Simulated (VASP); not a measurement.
# SrHI (P1) in VASP: further runs

SrHI is run at these levels: PBE; tasks: single point.

Everything below comes from runs of VASP 6.6.1. Logs are shortened: lines on timing, memory, paths and dates and some standing lists are left out, and cuts for length are marked.

## (1) The cell of the first run

The typed cell holds 6 atoms: a = 4.377 Å, b = 4.409 Å, c = 8.535 Å, α = 90.47°, β = 90.28°, γ = 91.10°.

## (2) Single point, PBE

INCAR reads:

```
SYSTEM = SrHI
PREC = Accurate
ENCUT = 520
EDIFF = 1E-7
ISMEAR = 0
SIGMA = 0.2328
LREAL = .False.
LASPH = .True.
NELM = 100
ALGO = Normal
ISIF = 2
LWAVE = .False.
LCHARG = .False.
GGA = PE
NBANDS = 27
```

KPOINTS reads:

```
Automatic mesh
0
Gamma
  4 4 2
  0.5 0.5 0
```

POSCAR reads:

```
SrHI
1.0
    4.3767522600     -0.0421277500     -0.0107900500
   -0.0421277500      4.4084461500     -0.0180332500
   -0.0208586900     -0.0348624800      8.5347997900
Sr H I
2 2 2
Direct
    0.9974900000      0.5197400000      0.1897680000
    0.4733260000      0.0162270000      0.7942100000
    0.0568080000      0.0280210000      0.9664910000
    0.4992860000      0.4853420000      0.9963250000
    0.9819590000      0.4394710000      0.6967870000
    0.5041010000      0.9522910000      0.2824350000
```

Potentials or basis: VASP PAW PBE potentials, release 64 (Sr_sv, H, I).

The run is started by

```bash
$ cat potpaw_PBE.64/Sr_sv/POTCAR potpaw_PBE.64/H/POTCAR potpaw_PBE.64/I/POTCAR > POTCAR
$ mpirun -np 1 vasp_std > vasp.out
```

OUTCAR:

```text
SYSTEM = SrHI
   PREC = Accurate
   ENCUT = 520
   EDIFF = 1E-7
   ISMEAR = 0
   LREAL = .False.
   LASPH = .True.
   NELM = 100
   ISIF = 2
   GGA = PE

 ion  position               nearest neighbor table
   1  0.997  0.520  0.190-   4 2.73   4 2.76   3 2.89   3 2.96   6 3.00   6 3.01   6 3.37   6 3.47
                             5 4.22   5 4.35   2 4.53   2 4.56   2 4.60   2 4.66
   2  0.473  0.016  0.794-   3 2.35   4 2.68   4 2.92   3 2.94   5 2.99   5 3.00   5 3.39   5 3.51
                             6 4.18   1 4.53   1 4.56   1 4.60   1 4.66
   3  0.057  0.028  0.966-   2 2.35   1 2.89   2 2.94   1 2.96
   4  0.499  0.485  0.996-   2 2.68   1 2.73   1 2.76   2 2.92
   5  0.982  0.439  0.697-   2 2.99   2 3.00   2 3.39   2 3.51   1 4.22   1 4.35
   6  0.504  0.952  0.282-   1 3.00   1 3.01   1 3.37   1 3.47   2 4.18

  LATTYP: Found a triclinic cell.
 ALAT       =     4.4086843165
 B/A-ratio  =     1.3955646684
 C/A-ratio  =     3.4375922840
 COS(alpha) =     0.0007362959
 COS(beta)  =     0.5882845338
 COS(gamma) =     0.7029186849

  Lattice vectors:

 A1 = (   0.0421277500,  -4.4084461500,   0.0180332500)
 A2 = (  -4.3346245100,  -4.3663184000,   0.0288233000)
 A3 = (   8.8586187100,  -8.8662853200,  -8.5203133900)

Analysis of symmetry for initial positions (statically):
=====================================================================
 Subroutine PRICEL returns:
 Original cell was already a primitive cell.

 Routine SETGRP: Setting up the symmetry group for a
 triclinic supercell.

 Subroutine GETGRP returns: Found  1 space group operations
 (whereof  1 operations were pure point group operations)
 out of a pool of  2 trial point group operations.

The static configuration has the point symmetry C_1 .

Analysis of symmetry for dynamics (positions and initial velocities):
=====================================================================
 Subroutine PRICEL returns:
 Original cell was already a primitive cell.

 Routine SETGRP: Setting up the symmetry group for a
 triclinic supercell.

 Subroutine GETGRP returns: Found  1 space group operations
 (whereof  1 operations were pure point group operations)
 out of a pool of  2 trial point group operations.

The dynamic configuration has the point symmetry C_1 .

 Subroutine INISYM returns: Found  1 space group operations
 (whereof  1 operations are pure point group operations),
[... 95 lines left out ...]
   EDIFF  = 0.1E-06   stopping-criterion for ELM
   LREAL  =      F    real-space projection
   EDIFFG = 0.1E-05   stopping-criterion for IOM
   NSW    =      0    number of steps for IOM
   IBRION =     -1    ionic relax: 0-MD 1-quasi-New 2-CG
   NFREE  =      0    steps in history (QN), initial steepest desc. (CG)
   ISIF   =      2    stress and relaxation
   ISYM   =      2    0-nonsym 1-usesym 2-fastsym
   POTIM  = 0.5000    time-step for ionic-motion
   TEBEG  =    0.0;   TEEND  =   0.0 temperature during run
   PSTRESS=    0.0 pullay stress
   NELECT =      36.0000    total number of electrons
   NUPDOWN=      -1.0000    fix difference up-down
   EMIN   =  10.00;   EMAX   =-10.00  energy-range for DOS
   EFERMI =   0.00;   METHOD = LEGACY
   ISMEAR =     0;   SIGMA  =   0.23  broadening in eV -4-tet -1-fermi 0-gaus
   EFERMI_NEDOS =   21; number of points for ismear=-14 and -15
   IALGO  =     38    algorithm
   IMIX   =      4    mixing-type and parameters
     AMIX     =   0.40;   BMIX     =  1.00
     AMIX_MAG =   1.60;   BMIX_MAG =  1.00
  volume/ion in A,a.u.               =      27.44       185.19
  Fermi-wavevector in a.u.,A,eV,Ry     =   0.986239  1.863721 13.233934  0.972667
  Thomas-Fermi vector in A             =   2.117605
   LORBIT       =      0    0 simple, 1 ext, 2 COOP (PROOUT), +10 PAW based schemes
   GGA     = PE    functional components
   LHFCALC =     F    Hartree Fock is set to
   AEXX    =    0.0000 exact exchange contribution
   IVDW    =     0    specifies the selected vdW correction
   LEPSILON=     F    determine dielectric tensor
   LRPA    =     F    only Hartree local field effects (RPA)
 non-spin polarized calculation
 Gauss-broadening in eV      SIGMA  =   0.23
  energy-cutoff  :      520.00
  volume of cell :      164.66
 maximum number of plane-waves:      4456
 NGX is ok and might be reduce to    36
   NGX = 17   NGY = 17   NGZ = 31

 number of electron      36.0000002 magnetization

 Free energy of the ion-electron system (eV)
  ---------------------------------------------------
  ext. energy  EPLUGINS =         0.00000000
  ---------------------------------------------------
  free energy    TOTEN  =       -18.43752658 eV

  energy without entropy =      -18.43752658  energy(sigma->0) =      -18.43752658

 E-fermi :   3.3309     XC(G=0):  -8.2826

 val. band max:        2.2495616512   @ k =   0.1250   0.1250   0.5000
 cond. band min:       5.0734146416   @ k =  -0.1250   0.1250   0.5000
 fundamental gap:      2.8238529904
 Fermi energy:         3.3308605127

 k-point     1 :       0.1250    0.1250    0.0000
  band No.  band energies     occupation
      1     -32.4584      2.00000
      2     -32.0547      2.00000
      3     -14.5574      2.00000
      4     -14.4889      2.00000
      5     -14.4683      2.00000
      6     -14.1890      2.00000
[... 469 lines left out ...]
     26       7.7466      0.00000
     27       8.5797      0.00000

------------------------ aborting loop because EDIFF is reached ----------------------------------------

  FORCE on cell =-STRESS in cart. coord.  units (eV):
  Direction    XX          YY          ZZ          XY          YZ          ZX
  --------------------------------------------------------------------------------------
  -------------------------------------------------------------------------------------
  Total        5.0299310      4.2435679     -0.7776704      0.4260006     -0.4272674      0.1448966
  in kB       48.9431228     41.2915136     -7.5670261      4.1451466     -4.1574727      1.4098984
  external PRESSURE =      27.5558701 kB  Pullay stress =       0.0000000 kB

 VOLUME and BASIS-vectors are now :
 -----------------------------------------------------------------------------
  energy-cutoff  :      520.00
  volume of cell :      164.66
      direct lattice vectors                 reciprocal lattice vectors
     4.376752260 -0.042127750 -0.010790050     0.228502358  0.002185923  0.000567379
    -0.042127750  4.408446150 -0.018033250     0.002185923  0.226861997  0.000932016
    -0.020858690 -0.034862480  8.534799790     0.000293501  0.000482102  0.117170051

 POSITION                                       TOTAL-FORCE (eV/Angst)
 -----------------------------------------------------------------------------------
      4.33991      2.24261      1.59950         0.079334     -1.278915     -1.987633
      2.05438      0.02391      6.77302         0.258266     -1.204500      1.703367
      0.22729      0.08744      8.24769        -0.427665     -0.261654      0.500014
      2.14402      2.08384      8.48929         0.021679      0.017094     -0.008019
      4.26474      1.87172      5.92842        -0.000597      1.444300     -1.472233
      2.16032      4.16704      2.38791         0.068983      1.283676      1.264505
 -----------------------------------------------------------------------------------
    total drift:                               -0.000004     -0.000348     -0.000282

  FREE ENERGIE OF THE ION-ELECTRON SYSTEM (eV)
  ---------------------------------------------------
  free  energy   TOTEN  =       -18.4375265753 eV

  energy  without entropy=      -18.4375265753  energy(sigma->0) =      -18.43752658
```

stdout:

```text
POSCAR found type information on POSCAR SrH I
 POSCAR found :  3 types and       6 ions
 scaLAPACK will be used
 LDA part: xc-table for (Slater+PW92), standard interpolation
 POSCAR, INCAR and KPOINTS ok, starting setup
 FFT: planning ... GRIDC
 FFT: planning ... GRID_SOFT
 FFT: planning ... GRID
 WAVECAR not read
 entering main loop
```

It took 67 s on 1 thread of Intel Xeon Platinum 8488C (Sapphire Rapids), shared host; peak memory 0.3 GiB.

What came out:

```
Free energy            : -18.4375 eV
Pressure               : 2.8 GPa
Largest force          : 2.365 eV/Å
Band gap on the k mesh : 2.82 eV
```

Forces on the atoms (eV/Å):
```
Sr   0.079 -1.279 -1.988
Sr   0.258 -1.204  1.703
H   -0.428 -0.262  0.500
H    0.022  0.017 -0.008
I   -0.001  1.444 -1.472
I    0.069  1.284  1.265
```

Caveat: the stress differs along the axes, from -1 to 5 GPa; spin-orbit coupling is left out, which moves the levels of the heavy elements; a shifted mesh leaves out Γ, where band edges can lie; forces of over 1 eV/Å act on the atoms, so gaps and moduli don't describe the material at rest. A k mesh can miss the band edges.

## (3) Single point, PBE, non-collinear spin, zero start, spin-orbit coupling

INCAR reads:

```
PREC = Accurate
ENCUT = 520
EDIFF = 1E-7
ISMEAR = 0
SIGMA = 0.2328
LREAL = F
LASPH = T
NELM = 150
ALGO = Normal
ISIF = 2
LWAVE = F
LCHARG = F
LNONCOLLINEAR = T
MAGMOM = 0 0 0 0 0 0 0 0 0 0 0 0 0 0 0 0 0 0
LORBIT = 11
LSORBIT = T
GGA_COMPAT = F
LORBMOM = T
GGA = PE
NBANDS = 52
```

KPOINTS is that of step 2.

POSCAR is that of step 2.

Potentials or basis: VASP PAW PBE potentials, release 64 (Sr_sv, H, I).

The run is started by

```bash
$ cat potpaw_PBE.64/Sr_sv/POTCAR potpaw_PBE.64/H/POTCAR potpaw_PBE.64/I/POTCAR > POTCAR
$ mpirun -np 1 vasp_ncl > vasp.out
```

OUTCAR:

```text
PREC = Accurate
   ENCUT = 520
   EDIFF = 1E-7
   ISMEAR = 0
   LREAL = F
   LASPH = T
   NELM = 150
   ISIF = 2
   LNONCOLLINEAR = T
   LORBIT = 11
   LSORBIT = T
   GGA = PE

 ion  position               nearest neighbor table
   1  0.997  0.520  0.190-   4 2.73   4 2.76   3 2.89   3 2.96   6 3.00   6 3.01   6 3.37   6 3.47
                             5 4.22   5 4.35   2 4.53   2 4.56   2 4.60   2 4.66
   2  0.473  0.016  0.794-   3 2.35   4 2.68   4 2.92   3 2.94   5 2.99   5 3.00   5 3.39   5 3.51
                             6 4.18   1 4.53   1 4.56   1 4.60   1 4.66
   3  0.057  0.028  0.966-   2 2.35   1 2.89   2 2.94   1 2.96
   4  0.499  0.485  0.996-   2 2.68   1 2.73   1 2.76   2 2.92
   5  0.982  0.439  0.697-   2 2.99   2 3.00   2 3.39   2 3.51   1 4.22   1 4.35
   6  0.504  0.952  0.282-   1 3.00   1 3.01   1 3.37   1 3.47   2 4.18

  LATTYP: Found a triclinic cell.
 ALAT       =     4.4086843165
 B/A-ratio  =     1.3955646684
 C/A-ratio  =     3.4375922840
 COS(alpha) =     0.0007362959
 COS(beta)  =     0.5882845338
 COS(gamma) =     0.7029186849

  Lattice vectors:

 A1 = (   0.0421277500,  -4.4084461500,   0.0180332500)
 A2 = (  -4.3346245100,  -4.3663184000,   0.0288233000)
 A3 = (   8.8586187100,  -8.8662853200,  -8.5203133900)

Analysis of symmetry for initial positions (statically):
=====================================================================
 Subroutine PRICEL returns:
 Original cell was already a primitive cell.

 Routine SETGRP: Setting up the symmetry group for a
 triclinic supercell.

 Subroutine GETGRP returns: Found  1 space group operations
 (whereof  1 operations were pure point group operations)
 out of a pool of  2 trial point group operations.

The static configuration has the point symmetry C_1 .

Analysis of symmetry for dynamics (positions and initial velocities):
=====================================================================
 Subroutine PRICEL returns:
 Original cell was already a primitive cell.

[... 1483 lines left out ...]
 ----------------------------------------
  1         0.000  -0.000  -0.000
  2         0.000   0.000   0.000
  3         0.000   0.000   0.000
  4         0.000   0.000   0.000
  5         0.000   0.000   0.000
  6        -0.000   0.000  -0.000
 ----------------------------------------
            0.000   0.000   0.000

 Spin-Orbit-Coupling matrix elements

 Ion:    1  E_soc:     -0.1763250
 l=   1
     0.0000000    -0.0292379    -0.0294135
    -0.0292379     0.0000000    -0.0292795
    -0.0294135    -0.0292795     0.0000000
 l=   2
     0.0000000    -0.0000273     0.0000000    -0.0000256    -0.0000878
    -0.0000273     0.0000000    -0.0000301    -0.0000167    -0.0000034
     0.0000000    -0.0000301     0.0000000    -0.0000347     0.0000000
    -0.0000256    -0.0000167    -0.0000347     0.0000000    -0.0000058
    -0.0000878    -0.0000034     0.0000000    -0.0000058     0.0000000
 l=   3
     0.0000000     0.0000000     0.0000000     0.0000000     0.0000000     0.0000000     0.0000000
     0.0000000     0.0000000     0.0000000     0.0000000     0.0000000     0.0000000     0.0000000
     0.0000000     0.0000000     0.0000000     0.0000000     0.0000000     0.0000000     0.0000000
     0.0000000     0.0000000     0.0000000     0.0000000     0.0000000     0.0000000     0.0000000
[... 89 lines left out ...]
 l=   2
     0.0000000    -0.0000020     0.0000000    -0.0000028    -0.0000075
    -0.0000020     0.0000000    -0.0000124    -0.0000043    -0.0000038
     0.0000000    -0.0000124     0.0000000    -0.0000128     0.0000000
    -0.0000028    -0.0000043    -0.0000128     0.0000000    -0.0000058
    -0.0000075    -0.0000038     0.0000000    -0.0000058     0.0000000
 l=   3
     0.0000000     0.0000000     0.0000000     0.0000000     0.0000000     0.0000000     0.0000000
     0.0000000     0.0000000     0.0000000     0.0000000     0.0000000     0.0000000     0.0000000
     0.0000000     0.0000000     0.0000000     0.0000000     0.0000000     0.0000000     0.0000000
     0.0000000     0.0000000     0.0000000     0.0000000     0.0000000     0.0000000     0.0000000
     0.0000000     0.0000000     0.0000000     0.0000000     0.0000000     0.0000000     0.0000000
     0.0000000     0.0000000     0.0000000     0.0000000     0.0000000     0.0000000     0.0000000
     0.0000000     0.0000000     0.0000000     0.0000000     0.0000000     0.0000000     0.0000000

 total charge

# of ion       s       p       d       tot
------------------------------------------
    1        2.003   5.793   0.205   8.001
    2        2.006   5.796   0.227   8.029
    3        0.504   0.001   0.000   0.506
    4        0.496   0.001   0.000   0.497
    5        1.500   2.887   0.012   4.399
    6        1.499   2.891   0.011   4.401
--------------------------------------------------
tot          8.009  17.369   0.455  25.833

 magnetization (x)

# of ion       s       p       d       tot
------------------------------------------
    1       -0.000  -0.000   0.000  -0.000
    2        0.000   0.000   0.000   0.000
    3       -0.000   0.000   0.000  -0.000
    4       -0.000  -0.000   0.000  -0.000
    5       -0.000   0.000   0.000   0.000
    6        0.000   0.000   0.000   0.000
--------------------------------------------------
tot         -0.000   0.000   0.000  -0.000

 magnetization (y)

# of ion       s       p       d       tot
------------------------------------------
    1        0.000   0.000  -0.000   0.000
    2       -0.000   0.000   0.000   0.000
    3        0.000   0.000   0.000   0.000
    4        0.000  -0.000   0.000   0.000
    5        0.000   0.000  -0.000   0.000
    6        0.000   0.000  -0.000   0.000
--------------------------------------------------
tot          0.000   0.000  -0.000   0.000

 magnetization (z)

# of ion       s       p       d       tot
------------------------------------------
    1       -0.000  -0.000  -0.000  -0.000
    2        0.000   0.000  -0.000  -0.000
    3        0.000   0.000   0.000   0.000
    4        0.000  -0.000   0.000   0.000
    5       -0.000  -0.000  -0.000  -0.000
    6       -0.000  -0.000  -0.000  -0.000
--------------------------------------------------
tot          0.000  -0.000  -0.000   0.000
```

It took 11 min on 1 thread of Intel Xeon Platinum 8488C (Sapphire Rapids), shared host; peak memory 0.84 GiB.

Results:

```
Free energy                                           : -18.8564 eV
Pressure                                              : 2.8 GPa
Largest force                                         : 2.364 eV/Å
Net moment                                            : 0.00 μB per cell
Valence electrons inside the program's atomic spheres : Sr 8.00, 8.03; H 0.51, 0.50; I 4.40
```

Forces on the atoms (eV/Å):
```
Sr   0.079 -1.279 -1.987
Sr   0.258 -1.204  1.703
H   -0.427 -0.261  0.499
H    0.022  0.017 -0.008
I   -0.001  1.443 -1.471
I    0.069  1.283  1.264
```

Moments on the atoms (μB; x, y, z):
```
Sr  0.00 0.00 0.00
Sr  0.00 0.00 0.00
H   0.00 0.00 0.00
H   0.00 0.00 0.00
I   0.00 0.00 0.00
I   0.00 0.00 0.00
```

Caveat: the k points lie up to 0.37 Å⁻¹ apart; forces of over 1 eV/Å act on the atoms, so gaps and moduli don't describe the material at rest.
